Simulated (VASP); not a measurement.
Data:

```
MoSe2
1.0
    1.64453    -2.84841     0.00000
    1.64453     2.84841     0.00000
    0.00000     0.00000    13.79214
Mo Se
2 4
Direct
  0.33333   0.66667   0.25000
  0.66667   0.33333   0.75000
  0.33333   0.66667   0.87057
  0.66667   0.33333   0.37057
  0.66667   0.33333   0.12943
  0.33333   0.66667   0.62943
```

Level of theory: MS2 meta-GGA, VASP's PBE PAW potentials (set 64) (plane waves; VASP 6.6.1). Numerical set-up: 520 eV cut-off, 9×9×2 Γ-centred mesh, tetrahedra with Blöchl corrections, potentials Mo_sv Se.

The path is coarsely sampled, so an indirect gap can come out somewhat too large.

Q: Predict the energy per atom (σ→0), band gap (over mesh and band path) with the smallest direct gap where there is one.

A: 
- band gap (over mesh and band path) = 1.31 eV
- smallest direct gap (over mesh and band path) = 1.49 eV
- energy per atom (σ→0) = -7.057 eV/atom

Total energies compare only between runs with the same potentials, cut-off and functional.

The compound is MoSe2 in the 2H layered structure. It was relaxed first, which changed the volume by +7 %.
